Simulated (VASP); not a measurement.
Input for VASP

**INCAR**
```
SYSTEM = EuO
PREC = Accurate
ENCUT = 520
EDIFF = 1E-6
NELM = 100
ALGO = Normal
LREAL = .FALSE.
LASPH = .TRUE.
ISMEAR = 0
SIGMA = 0.05
GGA = PE
LMAXMIX = 6
LWAVE = .FALSE.
LCHARG = .FALSE.
ISIF = 2
IBRION = 2
NSW = 0
EDIFFG = -0.01
```

### KPOINTS
```
Automatic mesh
0
Gamma
7 7 7
0 0 0
```

POSCAR:
```
EuO
1
    0.0000000000     2.6214000000     2.6214000000
    2.6214000000     0.0000000000     2.6214000000
    2.6214000000     2.6214000000     0.0000000000
Eu O
1 1
Direct
 -0.0133516442   0.0133516442   0.0324254215
  0.5000000000   0.5000000000   0.5000000000
```

POTCAR, in this order: Eu_2 O (PBE.64 set). Program: vasp_std.

Output

**standard output**
```
 POSCAR found type information on POSCAR EuO
 POSCAR found :  2 types and       2 ions
 Reading from existing POTCAR
 Reading from existing POTCAR
 LDA part: xc-table for (Slater+PW92), standard interpolation
 POSCAR, INCAR and KPOINTS ok, starting setup
 WAVECAR not read
 entering main loop
       N       E                     dE             d eps       ncg     rms          rms(c)
DAV:   1     0.974487677842E+02    0.97449E+02   -0.61558E+03  2248   0.119E+03
DAV:   2    -0.447306399233E+01   -0.10192E+03   -0.95872E+02  3458   0.326E+02
DAV:   3    -0.147744796240E+02   -0.10301E+02   -0.10048E+02  3471   0.102E+02
DAV:   4    -0.149483428943E+02   -0.17386E+00   -0.17337E+00  3452   0.115E+01
DAV:   5    -0.149504621716E+02   -0.21193E-02   -0.21187E-02  3275   0.102E+00    0.127E+01
DAV:   6    -0.131456892914E+02    0.18048E+01   -0.14613E+01  3524   0.284E+01    0.130E+01
DAV:   7    -0.129908455739E+02    0.15484E+00   -0.85515E-01  3485   0.799E+00    0.751E+00
DAV:   8    -0.129960323097E+02   -0.51867E-02   -0.89737E-02  3446   0.419E+00    0.631E-01
DAV:   9    -0.129954570441E+02    0.57527E-03   -0.33905E-03  2934   0.686E-01    0.108E-01
DAV:  10    -0.129960497427E+02   -0.59270E-03   -0.84614E-04  3329   0.335E-01    0.644E-02
DAV:  11    -0.129960854070E+02   -0.35664E-04   -0.19990E-04  3567   0.164E-01    0.186E-02
DAV:  12    -0.129960926368E+02   -0.72298E-05   -0.21798E-05  2545   0.437E-02    0.352E-03
DAV:  13    -0.129960928686E+02   -0.23183E-06   -0.23303E-06  2764   0.137E-02
   1 F= -.12996093E+02 E0= -.12996093E+02  d E =-.670291E-12
```

File OUTCAR:
```
------------------------ aborting loop because EDIFF is reached ----------------------------------------
  FORCE on cell =-STRESS in cart. coord.  units (eV):
  Direction    XX          YY          ZZ          XY          YZ          ZX
  --------------------------------------------------------------------------------------
  Total       -2.5156752     -2.6930629     -2.7297264      0.0115151      0.0000000      0.0000000
  in kB     -111.8755701   -119.7642503   -121.3947286      0.5120927      0.0000000      0.0000000
  external PRESSURE =    -117.6781830 kB  Pullay stress =       0.0000000 kB
  volume of cell :       36.03
      direct lattice vectors                 reciprocal lattice vectors
     0.000000000  2.621400000  2.621400000    -0.190737774  0.190737774  0.190737774
     2.621400000  0.000000000  2.621400000     0.190737774 -0.190737774  0.190737774
     2.621400000  2.621400000  0.000000000     0.190737774  0.190737774 -0.190737774
  FREE ENERGIE OF THE ION-ELECTRON SYSTEM (eV)
  ---------------------------------------------------
  free  energy   TOTEN  =       -12.9960928686 eV

  energy  without entropy=      -12.9960928686  energy(sigma->0) =      -12.99609287
```
(Selected blocks of OUTCAR.)

**Question.** The run ends quietly. Is anything wrong with it?

**Answer.** The cause: NSW = 0, so the ions never move. The run ends without an error. Against the sound run, the energy per atom (σ→0) goes up by 0.001 eV/atom; the pressure rises by 0.31 GPa; the band gap goes up by 0.06 eV. To mend it, set NSW = 40.

The mended run (PBE GGA, plane waves, VASP's PBE PAW potentials (set 64)) converges, and its OSZICAR ends with
```
   5 F= -.12998305E+02 E0= -.12998305E+02  d E =-.221233E-02
```

The compound is EuO in the rock salt structure. The cell was not relaxed at this level, atoms are displaced from their ideal sites. The 4f electrons are frozen in the core of the lanthanide potential, so 4f levels, which can set the real gap, and their magnetism are missing.
